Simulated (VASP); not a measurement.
Write the native input for VASP 6.6.1 that does the following.

| Item | Value |
| --- | --- |
| Task | single point |
| Functional | PBE |
| Potentials or basis | VASP PAW PBE potentials, release 64 (Ge_d, O, Li_sv, Ta_pv) |
| Cutoff | 520 eV |
| k mesh | 3 × 3 × 2 |
| Occupations | fermi-dirac, width 0.05 eV |
| Spin | no spin polarisation |
| Dipole correction | no |
| Further INCAR settings | LREAL = Auto; ALGO = Normal; EDIFF = 1e-06; NBANDS = 72 |

The structure of LiTaGeO5 lies in POSCAR:

```
LiTaGeO5
1.0
    3.8623590000      4.1323000000     -0.0025900000
    3.8771750000     -4.1461290000     -0.0009400000
    3.7798070000     -0.0054230000     -6.6655230000
Ge O Li Ta
2 10 2 2
Direct
    0.3660764113      0.6317134112      0.7415196154
    0.6357749340      0.3577379614      0.2476531953
    0.6995390639      0.6828193807      0.6903997396
    0.2989740726      0.3255064181      0.8327421091
    0.2816980621      0.3056153985      0.3435433534
    0.7079424543      0.6978105697      0.1617120648
    0.2382213124      0.7419315271      0.9314233243
    0.2279558666      0.7919106756      0.5414364632
    0.7733306025      0.2265300374      0.0457848747
    0.7700888428      0.2266979366      0.4368865540
    0.0863391477      0.9202125636      0.2440095671
    0.9502818298      0.0742804781      0.7477707220
    0.3314687364      0.6957478413      0.2461659037
    0.7191745020      0.2902303059      0.7907996899
    0.0294056153      0.9896093696      0.0093523954
    0.0063522097      0.0141354180      0.4932638085
```

One way to write it, as run:

INCAR

```
ALGO = Normal
EDIFF = 1E-6
ENCUT = 520
GGA = PE
ISIF = 2
ISMEAR = -1
LASPH = T
LCHARG = T
LELF = T
LREAL = Auto
LVHAR = T
LWAVE = F
NBANDS = 72
NELM = 100
PREC = Accurate
SIGMA = 0.05
```

KPOINTS

```
k-points
0
Gamma
  3 3 2
```

Potentials or basis: VASP PAW PBE potentials, release 64 (Ge_d, O, Li_sv, Ta_pv).

Command:

```bash
$ cat potpaw_PBE.64/Ge_d/POTCAR potpaw_PBE.64/O/POTCAR potpaw_PBE.64/Li_sv/POTCAR potpaw_PBE.64/Ta_pv/POTCAR > POTCAR
$ mpirun -np 1 vasp_std > vasp.out
```

It gave:

* Largest force: 6.783 eV/Å
* Band gap on the k mesh: 2.97 eV, indirect (least direct gap 3.04 eV)

Caveat: the k points lie up to 0.47 Å⁻¹ apart; spin-orbit coupling is left out, which moves the levels of the heavy elements; forces of over 1 eV/Å act on the atoms, so gaps and moduli don't describe the material at rest.

Run time: 3.6 min on 1 thread of Intel(R) Xeon(R) 6975P-C (Granite Rapids), with other jobs on the host, peak memory 0.37 GiB.
